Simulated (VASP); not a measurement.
# KNaF2 (R-3m) in VASP: G0W0 quasiparticle levels with PBE

Aim: the G0W0 quasiparticle levels of KNaF2 with PBE.

All numbers are computed with VASP 6.6.1; they aren't measurements. Logs are shortened: lines on timing, memory, paths and dates and some standing lists are left out, and cuts for length are marked.

### 1 The cell of the first run

Symmetry: R-3m, No. 166, trigonal system. The conventional cell has a = 3.478 Å, b = 3.478 Å, c = 17.447 Å, α = 90.00°, β = 90.00°, γ = 120.00°. Na (site symmetry -3m) has 6 F at 2.37 Å within 3.1 Å. Within 3.6 Å of K (site symmetry -3m) lie 6 F at 2.60 Å and 6 K at 3.48 Å and 6 Na at 3.53 Å. Within 3.3 Å of F (site symmetry 3m) lie 3 Na at 2.37 Å and 3 K at 2.60 Å and 3 F at 3.22 Å.

### 2 G0W0 quasiparticle levels, PBE

Input file POSCAR:

```
KNaF2
1.0
    1.7391397359      1.0040927948      5.8155052420
   -1.7391397359      1.0040927948      5.8155052420
    0.0000000000     -2.0081855893      5.8155052421
Na K F
1 1 2
Direct
    1.0000000000      0.0000000000      0.0000000000
    0.5000000000      0.5000000000      0.5000000000
    0.2610994597      0.2610994597      0.2610994597
    0.7389005403      0.7389005403      0.7389005403
```

Input file INCAR.step1:

```
SYSTEM = KNaF2
  PREC = Accurate
  ENCUT = 500
  EDIFF = 1E-8
  ISMEAR = 0
  SIGMA = 0.01
  LREAL = .False.
  LASPH = .True.
  NELM = 80
  ALGO = Normal
  LWAVE = .True.
  LCHARG = .False.
  GGA = PE
```

Input file INCAR.step2:

```
SYSTEM = KNaF2
  PREC = Accurate
  ENCUT = 500
  EDIFF = 1E-8
  ISMEAR = 0
  SIGMA = 0.01
  LREAL = .False.
  LASPH = .True.
  NELM = 1
  ALGO = Exact
  LWAVE = .True.
  LCHARG = .False.
  GGA = PE
  NBANDS = 245
  LOPTICS = .True.
  ISTART = 1
```

Input file INCAR.step3:

```
SYSTEM = KNaF2
  PREC = Accurate
  ENCUT = 500
  EDIFF = 1E-8
  ISMEAR = 0
  SIGMA = 0.01
  LREAL = .False.
  LASPH = .True.
  ALGO = EVGW0
  LWAVE = .False.
  LCHARG = .False.
  GGA = PE
  NELMGW = 1
  NBANDS = 245
  ENCUTGW = 140.0
  NOMEGA = 96
  PRECFOCK = Fast
  ISTART = 1
  NBANDSGW = 24
  OMEGAMAX = 20
```

Input file KPOINTS:

```
regular mesh
0
Gamma
  4 4 4
  0 0 0
```

Potentials or basis: VASP PAW PBE potentials, release 64 (Na_sv_GW, K_sv_GW, F_GW).

Launch:

```bash
cat potpaw_PBE.64/Na_sv_GW/POTCAR potpaw_PBE.64/K_sv_GW/POTCAR potpaw_PBE.64/F_GW/POTCAR > POTCAR
cp INCAR.step1 INCAR
mpirun -np 1 vasp_std > vasp.out
cp INCAR.step2 INCAR
mpirun -np 1 vasp_std > vasp.out
cp INCAR.step3 INCAR
mpirun -np 1 vasp_std > vasp.out
```

OUTCAR:

```text
SYSTEM = KNaF2
   PREC = Accurate
   ENCUT = 500
   EDIFF = 1E-8
   ISMEAR = 0
   LREAL = .False.
   LASPH = .True.
   GGA = PE
   NELMGW = 1
   ENCUTGW = 140.0
   PRECFOCK = Fast
   ISTART = 1

 ion  position               nearest neighbor table
   1  0.000  0.000  0.000-
   2  0.500  0.500  0.500-   3 2.60   3 2.60   4 2.60   4 2.60   3 2.60   4 2.60
   3  0.261  0.261  0.261-   2 2.60   2 2.60   2 2.60
   4  0.739  0.739  0.739-   2 2.60   2 2.60   2 2.60

  LATTYP: Found a trigonal (rhomboedric) cell.
 ALAT       =     6.1524719082
 COS(alpha) =     0.8401915745

  Lattice vectors:

 A1 = (   1.7391397359,   1.0040927948,   5.8155052420)
 A2 = (  -1.7391397359,   1.0040927948,   5.8155052420)
 A3 = (   0.0000000000,  -2.0081855893,   5.8155052421)

Analysis of symmetry for initial positions (statically):
=====================================================================
 Subroutine PRICEL returns:
 Original cell was already a primitive cell.

 Routine SETGRP: Setting up the symmetry group for a
 trigonal (rhombohedral) supercell.

 Subroutine GETGRP returns: Found 12 space group operations
 (whereof 12 operations were pure point group operations)
 out of a pool of 12 trial point group operations.

The static configuration has the point symmetry D_3d.

Analysis of symmetry for dynamics (positions and initial velocities):
=====================================================================
 Subroutine PRICEL returns:
 Original cell was already a primitive cell.

 Routine SETGRP: Setting up the symmetry group for a
 trigonal (rhombohedral) supercell.

 Subroutine GETGRP returns: Found 12 space group operations
 (whereof 12 operations were pure point group operations)
 out of a pool of 12 trial point group operations.

The dynamic configuration has the point symmetry D_3d.

 Subroutine INISYM returns: Found 12 space group operations
 (whereof 12 operations are pure point group operations),
 and found     1 'primitive' translations

----------------------------------------------------------------------------------------

                                     Primitive cell

  volume of cell :      60.9322

  direct lattice vectors                    reciprocal lattice vectors
     1.739139736  1.004092795  5.815505242     0.287498462  0.165987315  0.057318035
    -1.739139736  1.004092795  5.815505242    -0.287498462  0.165987315  0.057318035
     0.000000000 -2.008185589  5.815505242     0.000000000 -0.331974629  0.057318035

  length of vectors
     6.152471908  6.152471908  6.152471908     0.336886497  0.336886497  0.336886497

  position of ions in fractional coordinates (direct lattice)
     0.000000000  0.000000000  0.000000000
     0.500000000  0.500000000  0.500000000
     0.261099460  0.261099460  0.261099460
     0.738900540  0.738900540  0.738900540

  ion indices of the primitive-cell ions
   primitive index   ion index
                 1           1
                 2           2
                 3           3
                 4           4

----------------------------------------------------------------------------------------

 KPOINTS: regular mesh

Automatic generation of k-mesh.
 Grid dimensions read from file:
 generate k-points for:    4    4    4

 Generating k-lattice:

  Cartesian coordinates                     Fractional coordinates (reciprocal lattice)
     0.071874616  0.041496829  0.014329509     0.250000000  0.000000000  0.000000000
    -0.071874616  0.041496829  0.014329509     0.000000000  0.250000000  0.000000000
     0.000000000 -0.082993657  0.014329509     0.000000000  0.000000000  0.250000000

  Length of vectors
     0.084221624  0.084221624  0.084221624

  Shift w.r.t. Gamma in fractional coordinates (k-lattice)
     0.000000000  0.000000000  0.000000000

 Subroutine IBZKPT returns following result:
 ===========================================

 Found     13 irreducible k-points:

 Following reciprocal coordinates:
            Coordinates               Weight
  0.000000  0.000000  0.000000      1.000000
  0.250000  0.000000  0.000000      6.000000
  0.500000  0.000000  0.000000      3.000000
  0.250000  0.250000  0.000000      6.000000
  0.500000  0.250000  0.000000     12.000000
 -0.250000  0.250000  0.000000      6.000000
  0.500000  0.500000  0.000000      3.000000
  0.250000  0.250000  0.250000      2.000000
  0.500000  0.250000  0.250000      6.000000
 -0.250000  0.250000  0.250000      6.000000
  0.500000  0.500000  0.250000      6.000000
 -0.250000  0.500000  0.250000      6.000000
  0.500000  0.500000  0.500000      1.000000
   k-points           NKPTS =     13   k-points in BZ     NKDIM =     64   number of bands    NBANDS=    245
   number of dos      NEDOS =    301   number of ions     NIONS =      4
   total plane-waves  NPLWV = 110592
   dimension x,y,z NGX =    48 NGY =   48 NGZ =   48
   dimension x,y,z NGXF=    96 NGYF=   96 NGZF=   96
   ions per type =               1   1   2
   NGX,Y,Z   is equivalent  to a cutoff of  12.97, 12.97, 12.97 a.u.
   NGXF,Y,Z  is equivalent  to a cutoff of  25.94, 25.94, 25.94 a.u.
 SYSTEM =  KNaF2
   PREC   = accura    normal or accurate (medium, high low for compatibility)
   ISTART =      1    job   : 0-new  1-cont  2-samecut
   ICHARG =      0    charge: 1-file 2-atom 10-const
   ISPIN  =      1    spin polarized calculation?
   LNONCOLLINEAR =      F non collinear calculations
   LSORBIT =      F    spin-orbit coupling
   LASPH  =      T    aspherical Exc in radial PAW
   ENCUT  =  500.0 eV  36.75 Ry    6.06 a.u.  11.22 11.22 11.22*2*pi/ulx,y,z
   NELM   =     60;   NELMIN=  2; NELMDL=  0     # of ELM steps
   EDIFF  = 0.1E-07   stopping-criterion for ELM
   LREAL  =      F    real-space projection
   EDIFFG = 0.1E-06   stopping-criterion for IOM
   NSW    =      0    number of steps for IOM
   IBRION =     -1    ionic relax: 0-MD 1-quasi-New 2-CG
   NFREE  =      0    steps in history (QN), initial steepest desc. (CG)
   ISIF   =      0    stress and relaxation
   ISYM   =      3    0-nonsym 1-usesym 2-fastsym
   POTIM  = 0.5000    time-step for ionic-motion
   TEBEG  =    0.0;   TEEND  =   0.0 temperature during run
   PSTRESS=    0.0 pullay stress
   NELECT =      32.0000    total number of electrons
   NUPDOWN=      -1.0000    fix difference up-down
   EMIN   =  10.00;   EMAX   =-10.00  energy-range for DOS
   EFERMI =   0.00;   METHOD = LEGACY
   ISMEAR =     0;   SIGMA  =   0.01  broadening in eV -4-tet -1-fermi 0-gaus
   EFERMI_NEDOS =   21; number of points for ismear=-14 and -15
   IALGO  =     38    algorithm
   IMIX   =      4    mixing-type and parameters
     AMIX     =   0.40;   BMIX     =  1.00
     AMIX_MAG =   1.60;   BMIX_MAG =  1.00
  volume/ion in A,a.u.               =      15.23       102.80
  Fermi-wavevector in a.u.,A,eV,Ry     =   1.320816  2.495981 23.736128  1.744556
  Thomas-Fermi vector in A             =   2.450615
   LORBIT       =      0    0 simple, 1 ext, 2 COOP (PROOUT), +10 PAW based schemes
   GGA     = PE    functional components
   LHFCALC =     T    Hartree Fock is set to
   PRECFOCK=fast      Normal, Fast or Accurate (Low or Medium for compatibility)
   ENCUT4O =  -1.0   cutoff for four orbital integrals eV
   NKREDX  =     1    reduce k-point grid by
   NKREDY  =     1    reduce k-point grid by
   NKREDZ  =     1    reduce k-point grid by
   AEXX    =    1.0000 exact exchange contribution
   HFSCREEN=    0.0000 screening length (either q_TF or 0.3 A-1)
   HFSCREENC=   0.0000 screening length for correlation (either q_TF or 0.3 A-1)
   ENCUTFOCK=  -1.0 apply spherical cutoff to Coloumb kernel
   IVDW    =     0    specifies the selected vdW correction
   LEPSILON=     F    determine dielectric tensor
   LRPA    =     F    only Hartree local field effects (RPA)
   LRPAFORCE           =     F    calculate RPA forces
   ENCUTGW             = 140.0    cutoff for response function in eV
   ENCUTGWSOFT         = 112.0    soft cutoff for Coulomb kernel in GW response function in eV
   ENCUTLF             =  -1.0    cutoff for local field effects
   NELMGW              =     1    number of iterations in solving QP/BSE equation
   NELMHF              =     1    number of iterations in the inner HF iteration
   NKREDLFX            =     1    NKREDLFY  =   1   NKREDLFZ  =   1
 non-spin polarized calculation
 Gauss-broadening in eV      SIGMA  =   0.01
  energy-cutoff  :      500.00
  volume of cell :       60.93
 maximum number of plane-waves:      1564
 NGX is ok and might be reduce to    48
  NGX = 24; NGY = 24; NGZ = 24
   NGX = 23   NGY = 23   NGZ = 23
 maximum number of plane-waves:       246

 QP shifts <psi_nk| G(iteration)W_0 |psi_nk>: iteration 1
 for sc-GW calculations column KS-energies equals QP-energies in previous step
 and V_xc(KS)=  KS-energies - (<T + V_ion + V_H > + <T+V_H+V_ion>^1  + <V_x>^1)

 k-point   1 :       0.0000    0.0000    0.0000
  band No.  KS-energies  QP-energies   sigma(KS)   V_xc(KS)     V^pw_x(r,r')   Z            occupation Imag(sigma)

      1     -47.9102     -57.9577     -41.6203     -29.2701     -49.1306       0.8135       2.0000       0.2234
      2     -26.9320     -28.9662     -21.6922     -18.4241     -30.7108       0.6225       2.0000       0.4565
      3     -20.2305     -25.6860     -32.5953     -25.7849     -39.2337       0.8011       2.0000       0.3151
      4     -19.8135     -26.2678     -35.9960     -28.3582     -41.4215       0.8450       2.0000       0.0358
      5     -19.8135     -26.2678     -35.9960     -28.3582     -41.4215       0.8450       2.0000       0.0358
      6     -19.6583     -23.6639     -28.2273     -22.8670     -36.9158       0.7473       2.0000       0.7314
[... 16 lines left out ...]
     23      12.5675      15.9411      -9.9544     -13.8445      -6.5771       0.8673       0.0000      -0.0618
     24      13.7188      16.1396      -8.9972     -11.8081      -5.6863       0.8612       0.0000      -0.0576

 k-point   2 :       0.2500    0.0000    0.0000
  band No.  KS-energies  QP-energies   sigma(KS)   V_xc(KS)     V^pw_x(r,r')   Z            occupation Imag(sigma)

      1     -47.9082     -57.9605     -41.6246     -29.2741     -49.1349       0.8139       2.0000       0.2230
      2     -26.8651     -28.9136     -21.7652     -18.4908     -30.7539       0.6256       2.0000       0.4505
      3     -20.1470     -25.6735     -32.8569     -25.9987     -39.4333       0.8058       2.0000       0.2989
      4     -20.0474     -25.6680     -33.2507     -26.3097     -39.6952       0.8098       2.0000       0.2676
      5     -19.8215     -26.2649     -35.9753     -28.3376     -41.3989       0.8436       2.0000       0.0368
      6     -19.4382     -24.1076     -30.9260     -24.8850     -38.5928       0.7729       2.0000       0.4957
[... 16 lines left out ...]
     23      12.6874      15.0384      -8.7616     -11.4813      -5.5729       0.8644       0.0000      -0.0544
     24      14.1334      16.5990      -8.8291     -11.7017      -5.4545       0.8583       0.0000      -0.0585
[... 278 lines left out ...]
     23      14.0886      17.0714      -9.4909     -12.9782      -5.9933       0.8553       0.0000      -0.0566
     24      14.4148      16.7044      -8.3744     -11.0492      -5.0326       0.8560       0.0000      -0.0569

 k-point  13 :       0.5000    0.5000    0.5000
  band No.  KS-energies  QP-energies   sigma(KS)   V_xc(KS)     V^pw_x(r,r')   Z            occupation Imag(sigma)

      1     -47.9102     -57.9556     -41.6194     -29.2700     -49.1297       0.8134       2.0000       0.2234
      2     -26.9320     -28.9654     -21.6929     -18.4243     -30.7108       0.6221       2.0000       0.4562
      3     -20.1928     -25.7707     -33.0092     -26.1057     -39.5010       0.8080       2.0000       0.2806
      4     -19.8136     -26.2608     -35.9946     -28.3582     -41.4201       0.8443       2.0000       0.0357
      5     -19.8136     -26.2608     -35.9946     -28.3582     -41.4201       0.8443       2.0000       0.0357
      6     -19.7517     -23.7360     -28.0879     -22.7119     -36.7703       0.7411       2.0000       0.7366
[... 16 lines left out ...]
     23      12.5198      15.8634      -9.8832     -13.7312      -6.5161       0.8689       0.0000      -0.0604
     24      14.1163      15.3122      -6.2753      -7.6732      -3.0083       0.8554       0.0000      -0.0610
```

It took 16 min on 1 thread of Intel Xeon 6975P-C (Granite Rapids), shared host; peak memory 0.98 GiB.

What came out:

| Item | Value |
| --- | --- |
| Quasiparticle gap | 9.93 eV |
| Least direct quasiparticle gap | 9.93 eV |
| Band gap of the starting levels on the mesh | 6.26 eV |
| Least direct gap of the starting levels on the mesh | 6.26 eV |

Caveat: the k points lie up to 0.53 Å⁻¹ apart; bands, screening cutoff and mesh are small and nothing is extrapolated, so the quasiparticle values aren't converged.
